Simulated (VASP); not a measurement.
# Dy in VASP: single point with PBE

Aim: the single point of Dy with PBE.

All numbers are computed with VASP 6.6.1; they aren't measurements. Logs are shortened: lines on timing, memory, paths and dates and some standing lists are left out, and cuts for length are marked.

**1. The cell of the first run**

The cell holds a cluster in a box, 1 atom: a = 9.470 Å, b = 9.470 Å, c = 9.470 Å, α = 90.00°, β = 90.00°, γ = 90.00°.

**2. Single point, PBE**

INCAR

```
SYSTEM = Dy
PREC = Accurate ; ENCUT = 520
EDIFF = 1E-6 ; ISMEAR = -1
SIGMA = 0.1 ; LREAL = .FALSE.
LASPH = .TRUE. ; NELM = 200
ALGO = Normal ; ISIF = 2
LWAVE = .FALSE. ; LCHARG = .FALSE.
GGA = PE ; NBANDS = 16
GGA_COMPAT = .FALSE. ; LMAXMIX = 6
```

KPOINTS

```
regular mesh
0
G
  1 1 1
  0 0 0
```

POSCAR

```
Dy
1.0
    9.4700000000      0.0000000000      0.0000000000
    0.0000000000      9.4700000000      0.0000000000
    0.0000000000      0.0000000000      9.4700000000
Dy
1
Direct
    0.5100000000      0.5200000000      0.4900000000
```

Potentials or basis: VASP PAW PBE potentials, release 64 (Dy).

Launch:

```
$ cat potpaw_PBE.64/Dy/POTCAR > POTCAR
$ mpirun -np 1 vasp_gam > vasp.out
```

OUTCAR:

```text
SYSTEM = Dy
   PREC = Accurate
   ENCUT = 520
   EDIFF = 1E-6
   ISMEAR = -1
   LREAL = .FALSE.
   LASPH = .TRUE.
   NELM = 200
   ISIF = 2
   GGA = PE

 ion  position               nearest neighbor table
   1  0.510  0.520  0.490-

  LATTYP: Found a simple cubic cell.
 ALAT       =     9.4700000000

  Lattice vectors:

 A1 = (   9.4700000000,   0.0000000000,   0.0000000000)
 A2 = (   0.0000000000,   9.4700000000,   0.0000000000)
 A3 = (   0.0000000000,   0.0000000000,   9.4700000000)

Analysis of symmetry for initial positions (statically):
=====================================================================
 Subroutine PRICEL returns:
 Original cell was already a primitive cell.

 Routine SETGRP: Setting up the symmetry group for a
 simple cubic supercell.

 Subroutine GETGRP returns: Found 48 space group operations
 (whereof  2 operations were pure point group operations)
 out of a pool of 48 trial point group operations.

The static configuration has the point symmetry C_1h.
 The point group associated with its full space group is O_h .

Analysis of symmetry for dynamics (positions and initial velocities):
=====================================================================
 Subroutine PRICEL returns:
 Original cell was already a primitive cell.

 Routine SETGRP: Setting up the symmetry group for a
 simple cubic supercell.

 Subroutine GETGRP returns: Found 48 space group operations
 (whereof  2 operations were pure point group operations)
 out of a pool of 48 trial point group operations.

The dynamic configuration has the point symmetry C_1h.
 The point group associated with its full space group is O_h .

 Subroutine INISYM returns: Found 48 space group operations
 (whereof  2 operations are pure point group operations),
 and found     1 'primitive' translations

----------------------------------------------------------------------------------------

                                     Primitive cell

  volume of cell :     849.2781

  direct lattice vectors                    reciprocal lattice vectors
     9.470000000  0.000000000  0.000000000     0.105596621  0.000000000  0.000000000
     0.000000000  9.470000000  0.000000000     0.000000000  0.105596621  0.000000000
     0.000000000  0.000000000  9.470000000     0.000000000  0.000000000  0.105596621

  length of vectors
     9.470000000  9.470000000  9.470000000     0.105596621  0.105596621  0.105596621

  position of ions in fractional coordinates (direct lattice)
     0.510000000  0.520000000  0.490000000

  ion indices of the primitive-cell ions
   primitive index   ion index
                 1           1

----------------------------------------------------------------------------------------

 KPOINTS: regular mesh

Automatic generation of k-mesh.
 Grid dimensions read from file:
 generate k-points for:    1    1    1

 Generating k-lattice:

  Cartesian coordinates                     Fractional coordinates (reciprocal lattice)
     0.105596621  0.000000000  0.000000000     1.000000000  0.000000000  0.000000000
     0.000000000  0.105596621  0.000000000     0.000000000  1.000000000  0.000000000
     0.000000000  0.000000000  0.105596621     0.000000000  0.000000000  1.000000000

  Length of vectors
     0.105596621  0.105596621  0.105596621

  Shift w.r.t. Gamma in fractional coordinates (k-lattice)
     0.000000000  0.000000000  0.000000000

 Subroutine IBZKPT returns following result:
 ===========================================

 Found      1 irreducible k-points:

 Following reciprocal coordinates:
            Coordinates               Weight
  0.000000  0.000000  0.000000      1.000000
   k-points           NKPTS =      1   k-points in BZ     NKDIM =      1   number of bands    NBANDS=     16
   number of dos      NEDOS =    301   number of ions     NIONS =      1
   total plane-waves  NPLWV = 343000
   dimension x,y,z NGX =    70 NGY =   70 NGZ =   70
   dimension x,y,z NGXF=   140 NGYF=  140 NGZF=  140
   ions per type =               1
   NGX,Y,Z   is equivalent  to a cutoff of  12.29, 12.29, 12.29 a.u.
   NGXF,Y,Z  is equivalent  to a cutoff of  24.58, 24.58, 24.58 a.u.
 SYSTEM =  Dy
   PREC   = accura    normal or accurate (medium, high low for compatibility)
   ISTART =      0    job   : 0-new  1-cont  2-samecut
   ICHARG =      2    charge: 1-file 2-atom 10-const
   ISPIN  =      1    spin polarized calculation?
   LNONCOLLINEAR =      F non collinear calculations
   LSORBIT =      F    spin-orbit coupling
   LASPH  =      T    aspherical Exc in radial PAW
   ENCUT  =  520.0 eV  38.22 Ry    6.18 a.u.  17.61 17.61 17.61*2*pi/ulx,y,z
   NELM   =    200;   NELMIN=  2; NELMDL= -5     # of ELM steps
   EDIFF  = 0.1E-05   stopping-criterion for ELM
   LREAL  =      F    real-space projection
   EDIFFG = 0.1E-04   stopping-criterion for IOM
   NSW    =      0    number of steps for IOM
   IBRION =     -1    ionic relax: 0-MD 1-quasi-New 2-CG
   NFREE  =      0    steps in history (QN), initial steepest desc. (CG)
   ISIF   =      2    stress and relaxation
   ISYM   =      2    0-nonsym 1-usesym 2-fastsym
   POTIM  = 0.5000    time-step for ionic-motion
   TEBEG  =    0.0;   TEEND  =   0.0 temperature during run
   PSTRESS=    0.0 pullay stress
   NELECT =      20.0000    total number of electrons
   NUPDOWN=      -1.0000    fix difference up-down
   EMIN   =  10.00;   EMAX   =-10.00  energy-range for DOS
   EFERMI =   0.00;   METHOD = LEGACY
   ISMEAR =    -1;   SIGMA  =   0.10  broadening in eV -4-tet -1-fermi 0-gaus
   EFERMI_NEDOS =   21; number of points for ismear=-14 and -15
   IALGO  =     38    algorithm
   IMIX   =      4    mixing-type and parameters
     AMIX     =   0.40;   BMIX     =  1.00
     AMIX_MAG =   1.60;   BMIX_MAG =  1.00
  volume/ion in A,a.u.               =     849.28      5731.21
  Fermi-wavevector in a.u.,A,eV,Ry     =   0.469247  0.886748  2.995904  0.220193
  Thomas-Fermi vector in A             =   1.460679
   LORBIT       =      0    0 simple, 1 ext, 2 COOP (PROOUT), +10 PAW based schemes
   GGA     = PE    functional components
   LHFCALC =     F    Hartree Fock is set to
   AEXX    =    0.0000 exact exchange contribution
   IVDW    =     0    specifies the selected vdW correction
   LEPSILON=     F    determine dielectric tensor
   LRPA    =     F    only Hartree local field effects (RPA)
 non-spin polarized calculation
  energy-cutoff  :      520.00
  volume of cell :      849.28
 maximum number of plane-waves:     11492
 NGX is ok and might be reduce to    70
   NGX = 35   NGY = 35   NGZ = 35

 number of electron      20.0000009 magnetization

 Free energy of the ion-electron system (eV)
  ---------------------------------------------------
  ext. energy  EPLUGINS =         0.00000000
  ---------------------------------------------------
  free energy    TOTEN  =        -2.44735930 eV

  energy without entropy =       -1.60930689  energy(sigma->0) =       -2.02833310

 E-fermi :  -2.7036     XC(G=0):  -1.7172

 val. band max:       -2.7952595477   @ k =   0.0000   0.0000   0.0000
 cond. band min:      -1.0004204320   @ k =   0.0000   0.0000   0.0000
 fundamental gap:      1.7948391158
 Fermi energy:        -2.7036367964

 k-point     1 :       0.0000    0.0000    0.0000
  band No.  band energies     occupation
      1     -48.7524      2.00000
      2     -25.1733      2.00000
      3     -25.1733      2.00000
      4     -25.1733      2.00000
      5      -3.5188      1.99942
      6      -2.7953      1.42873
[... 8 lines left out ...]
     15      -0.9057      0.00000
     16      -0.9057      0.00000

------------------------ aborting loop because EDIFF is reached ----------------------------------------

  FORCE on cell =-STRESS in cart. coord.  units (eV):
  Direction    XX          YY          ZZ          XY          YZ          ZX
  --------------------------------------------------------------------------------------
  -------------------------------------------------------------------------------------
  Total       -0.2485067     -0.2485067     -0.2485067      0.0000000      0.0000000      0.0000000
  in kB       -0.4688119     -0.4688119     -0.4688119      0.0000000      0.0000000      0.0000000
  external PRESSURE =      -0.4688119 kB  Pullay stress =       0.0000000 kB

 VOLUME and BASIS-vectors are now :
 -----------------------------------------------------------------------------
  energy-cutoff  :      520.00
  volume of cell :      849.28
      direct lattice vectors                 reciprocal lattice vectors
     9.470000000  0.000000000  0.000000000     0.105596621  0.000000000  0.000000000
     0.000000000  9.470000000  0.000000000     0.000000000  0.105596621  0.000000000
     0.000000000  0.000000000  9.470000000     0.000000000  0.000000000  0.105596621

 POSITION                                       TOTAL-FORCE (eV/Angst)
 -----------------------------------------------------------------------------------
      4.82970      4.92440      4.64030         0.000000     -0.000000     -0.000000
 -----------------------------------------------------------------------------------
    total drift:                               -0.000021      0.000043      0.000021

  FREE ENERGIE OF THE ION-ELECTRON SYSTEM (eV)
  ---------------------------------------------------
  free  energy   TOTEN  =        -2.4473593035 eV

  energy  without entropy=       -1.6093068901  energy(sigma->0) =       -2.02833310
```

Run time: 2.7 min. Hardware: 1 thread of Intel Xeon Platinum 8375C at 2.90GHz (Ice Lake), shared host; peak memory 0.69 GiB.

Results:

| Quantity | Value |
| --- | --- |
| Free energy | -2.4474 eV |
| Gap between the frontier levels | zero (filled and empty bands touch) |

Caveat: spin-orbit coupling is left out, which moves the levels of the heavy elements. Spin polarisation is off, so any magnetic state and its effect on volume and gap are missing.
